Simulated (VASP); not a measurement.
Here is a VASP 6.6.1 calculation.

INCAR

```
PREC     = Accurate       # precision mode
ENCUT    = 520            # plane-wave cutoff, eV
EDIFF    = 1E-7           # SCF threshold, eV
ISMEAR   = 0              # smearing method
SIGMA    = 0.01           # smearing width, eV
LREAL    = F              # projectors in reciprocal space
LASPH    = T              # aspherical terms in the spheres
NELM     = 80             # most SCF steps
ALGO     = Fast           # electronic algorithm
ISIF     = 2              # what is computed and relaxed
LWAVE    = F              # write WAVECAR
LCHARG   = F              # write CHGCAR
LDIPOL   = T            
IDIPOL   = 3            
DIPOL    = 0.5 0.5 0.500
GGA      = PE             # functional
IVDW     = 12             # dispersion correction
NBANDS   = 22             # bands
```

File KPOINTS:

```
regular mesh
0
Gamma
  10 10 1
```

POSCAR

```
LuAs
1.0
    4.0302750000      0.0000000000      0.0000000000
    0.0000000000      4.0302750000      0.0000000000
    0.0000000000      0.0000000000     28.0000000000
Lu As
1 1
Direct
    0.0000000000      0.0000000000      0.5035714286
    0.5000000000      0.5000000000      0.4964285714
```

Potentials or basis: VASP PAW PBE potentials, release 64 (Lu, As).

The run is started by

```sh
$ cat potpaw_PBE.64/Lu/POTCAR potpaw_PBE.64/As/POTCAR > POTCAR
$ mpirun -np 1 vasp_std > vasp.out
```

Question: Predict the largest force.

Answer: 0.324 eV/Å.

Question: What does it give for the dispersion energy per atom?

Answer: -0.141 eV.

Forces on the atoms (eV/Å):
```
Lu   0.000  0.000 -0.324
As   0.000  0.000  0.324
```

Time and hardware: the PBE+D3(BJ) single point behind this (2 atoms in its input) took 5.9 min on one MPI rank of AMD EPYC 9R45 (Zen 5). The host was shared, so the time is rough.
